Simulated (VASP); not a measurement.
Computed with PBEsol GGA, VASP's PBE PAW potentials (set 64) (plane waves; VASP).

VASP ran on this input.

### POSCAR
```
HfGe2
1
    1.8930500000    -7.4878400000     0.0000000000
    1.8930500000     7.4878400000     0.0000000000
    0.0000000000     0.0000000000     3.7528000000
Hf Ge
2 4
Direct
  0.1061300000   0.8938700000   0.2500000000
  0.8938700000   0.1061300000   0.7500000000
  0.4404200000   0.5595800000   0.2500000000
  0.5595800000   0.4404200000   0.7500000000
  0.2501500000   0.7498500000   0.7500000000
  0.7498500000   0.2501500000   0.2500000000
```

INCAR:
```
# general
SYSTEM   =  HfGe2
PREC     =  Accurate
ENCUT    =  300   # plane-wave cut-off (eV)
LREAL    =  F   # projection in real space or not
LASPH    =  T   # aspherical one-centre terms

# electronic loop
EDIFF    =  1E-6   # SCF stop (eV)
NELM     =  100   # most electronic steps
ALGO     =  Normal   # blocked Davidson
LMAXMIX  =  6

# smearing
ISMEAR   =  -1   # Fermi-Dirac
SIGMA    =  0.1   # width (eV)

# functional
GGA      =  PS   # PBEsol

# ions
ISIF     =  2   # forces and stress, cell fixed

# output
LWAVE    =  F
LCHARG   =  F
```

### KPOINTS
```
Automatic mesh
0
Gamma
7 7 7
0 0 0
```

POTCAR, in this order: Hf_pv Ge_d (PBE.64 set). Program: vasp_std.

At this cut-off the stress carries a Pulay error, which pulls relaxed volumes low. Gaps are read on the run's mesh, which can miss a band edge. Unless said otherwise, spin-orbit coupling is left out, though it shifts the bands of the heavy elements here.

Task: What does the run give for the energy per atom (σ→0), pressure, band gap (on the k-mesh)?

Result: 
| Item | Value |
|---|---|
| energy per atom (σ→0) | -7.351 eV/atom |
| band gap (on the k-mesh) | none (metal, semimetal or under 0.01 eV) |
| pressure | -3.34 GPa |

OSZICAR:
```
...
DAV:   7    -0.441796989420E+02    0.13294E+00   -0.15135E+00  6990   0.808E+00    0.379E+00
DAV:   8    -0.441379220857E+02    0.41777E-01   -0.23343E-01  7524   0.480E+00    0.152E+00
DAV:   9    -0.441375430597E+02    0.37903E-03   -0.47362E-02  7144   0.176E+00    0.612E-01
DAV:  10    -0.441368295016E+02    0.71356E-03   -0.76335E-03  7289   0.756E-01    0.378E-01
DAV:  11    -0.441368127562E+02    0.16745E-04   -0.87224E-04  7558   0.252E-01    0.127E-01
DAV:  12    -0.441367980883E+02    0.14668E-04   -0.83417E-05  6960   0.813E-02    0.210E-02
DAV:  13    -0.441367983979E+02   -0.30961E-06   -0.54941E-06  6283   0.178E-02
   1 F= -.44136798E+02 E0= -.44107416E+02  d E =-.587657E-01
```

The structure comes from a computed database's HfGe2 entry; how it stands against other phases isn't given here. The cell was not relaxed at this level. The run is one of a series of settings (KPOINTS 7×7×7 Γ-centred mesh against the base run), some of them coarse on purpose.
